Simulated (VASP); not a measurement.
```
CELL_PARAMETERS angstrom
      5.66866     0.00000     0.00000
      0.00000     4.00835     0.00000
      0.00000     0.00000    27.12803
ATOMIC_POSITIONS crystal
  Be 0.00000 0.00000 0.68470
  Be 0.50000 0.50000 0.61082
  Be 0.00000 0.00000 0.53694
  Be 0.50000 0.50000 0.46306
  Be 0.00000 0.00000 0.38918
  Be 0.50000 0.50000 0.31530
  Te 0.25000 0.00000 0.61082
  Te 0.75000 0.50000 0.68470
  Te 0.25000 0.00000 0.46306
  Te 0.75000 0.50000 0.53694
  Te 0.25000 0.00000 0.31530
  Te 0.75000 0.50000 0.38918
```

The numbers are results of PBE GGA, VASP's PBE PAW potentials (set 64) (plane waves; VASP 6.6.1), not measurements. Numerical set-up: PREC = Normal, EDIFF = 1E-5, 400 eV cut-off, 4×5×1 Γ-centred mesh, Gaussian smearing of 0.050 eV, potentials Be Te.

The ions are relaxed. Predict the relaxed structure.

```
CELL_PARAMETERS angstrom
      5.66866     0.00000     0.00000
      0.00000     4.00835     0.00000
      0.00000     0.00000    27.12803
ATOMIC_POSITIONS crystal
  Be 0.94399 0.00000 0.66723
  Be 0.51653 0.50000 0.61403
  Be 0.01453 0.00000 0.53602
  Be 0.51453 0.50000 0.46398
  Be 0.01653 0.00000 0.38597
  Be 0.44399 0.50000 0.33277
  Te 0.26576 0.00000 0.61059
  Te 0.74648 0.50000 0.69123
  Te 0.26271 0.00000 0.46185
  Te 0.76271 0.50000 0.53815
  Te 0.24648 0.00000 0.30877
  Te 0.76576 0.50000 0.38941
```

How much energy does the relaxation gain?

The energy (σ→0) changes by -87.6 meV/atom, in 15 ionic steps.

The cell is a thin slab with vacuum, built from BeTe (zinc blende): (110) face.
